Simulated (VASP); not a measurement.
Output of a VASP run:

**OSZICAR**
```
       N       E                     dE             d eps       ncg     rms          rms(c)
DAV:   1     0.113194351434E+03    0.11319E+03   -0.11713E+04 17520   0.106E+03
DAV:   2    -0.191894396600E+02   -0.13238E+03   -0.13122E+03 20232   0.327E+02
DAV:   3    -0.212380829494E+02   -0.20486E+01   -0.20341E+01 19024   0.421E+01
DAV:   4    -0.212529251159E+02   -0.14842E-01   -0.14830E-01 20936   0.359E+00
DAV:   5    -0.212530863629E+02   -0.16125E-03   -0.16124E-03 19048   0.324E-01    0.551E+01
DAV:   6    -0.204910092532E+02    0.76208E+00   -0.13252E+00 17976   0.106E+01    0.312E+01
DAV:   7    -0.204788733570E+02    0.12136E-01   -0.28163E+00 18680   0.742E+00    0.108E+01
DAV:   8    -0.202939335741E+02    0.18494E+00   -0.14849E+00 19712   0.725E+00    0.222E+00
DAV:   9    -0.202811771366E+02    0.12756E-01   -0.10182E-01 17808   0.290E+00    0.993E-01
DAV:  10    -0.202810451819E+02    0.13195E-03   -0.15302E-03 20120   0.366E-01    0.221E-01
DAV:  11    -0.202810475221E+02   -0.23402E-05   -0.16821E-04 17288   0.844E-02    0.217E-01
DAV:  12    -0.202810418915E+02    0.56306E-05   -0.27107E-05 18504   0.389E-02    0.237E-02
DAV:  13    -0.202810418264E+02    0.65100E-07   -0.18797E-06 13312   0.906E-03
   1 F= -.20281042E+02 E0= -.20271838E+02  d E =-.184086E-01
```

**OUTCAR**
```
------------------------ aborting loop because EDIFF is reached ----------------------------------------
  FORCE on cell =-STRESS in cart. coord.  units (eV):
  Direction    XX          YY          ZZ          XY          YZ          ZX
  --------------------------------------------------------------------------------------
  Total       -1.8313220     -1.8383490     -1.8563464     -0.0001362     -0.0338751      0.0002418
  in kB      -83.2537192    -83.5731693    -84.3913515     -0.0061916     -1.5399940      0.0109925
  external PRESSURE =     -83.7394133 kB  Pullay stress =       0.0000000 kB
  volume of cell :       35.24
      direct lattice vectors                 reciprocal lattice vectors
     3.278616000  0.000000000  0.000000000     0.305006747  0.000000000  0.000000000
     0.000000000  3.278616000  0.000000000     0.000000000  0.305006747  0.000000000
     0.000000000  0.000000000  3.278616000     0.000000000  0.000000000  0.305006747
  FREE ENERGIE OF THE ION-ELECTRON SYSTEM (eV)
  ---------------------------------------------------
  free  energy   TOTEN  =       -20.2810418264 eV

  energy  without entropy=      -20.2626332189  energy(sigma->0) =      -20.27183752
```
(Selected blocks of OUTCAR.)

**POSCAR**
```
HfRh
1
    3.2786160000     0.0000000000     0.0000000000
    0.0000000000     3.2786160000     0.0000000000
    0.0000000000     0.0000000000     3.2786160000
Hf Rh
1 1
Direct
 -0.0000500000   0.0070320000  -0.0131690000
  0.5000500000   0.4929680000   0.5131690000
```

Write an INCAR and KPOINTS that could have produced this output.

One answer among several that fit: the input of the run itself, PBEsol GGA, plane waves, VASP's PBE PAW potentials (set 64).

KPOINTS:
```
Automatic mesh
0
Gamma
10 10 10
0 0 0
```

### INCAR
```
SYSTEM = HfRh
PREC = Accurate
ENCUT = 300
EDIFF = 1E-6
NELM = 100
ALGO = Normal
LREAL = .FALSE.
LASPH = .TRUE.
ISMEAR = 0
SIGMA = 0.136
GGA = PS
LMAXMIX = 6
LWAVE = .FALSE.
LCHARG = .FALSE.
ISIF = 2
```

POTCAR, in this order: Hf_pv Rh_pv (PBE.64 set). Program: vasp_std.

At this cut-off the stress carries a Pulay error, which pulls relaxed volumes low.

The structure comes from a computed database's HfRh entry; how it stands against other phases isn't given here. The cell was not relaxed at this level. The electron count is odd and the run is not spin-polarised, which forces a metal.
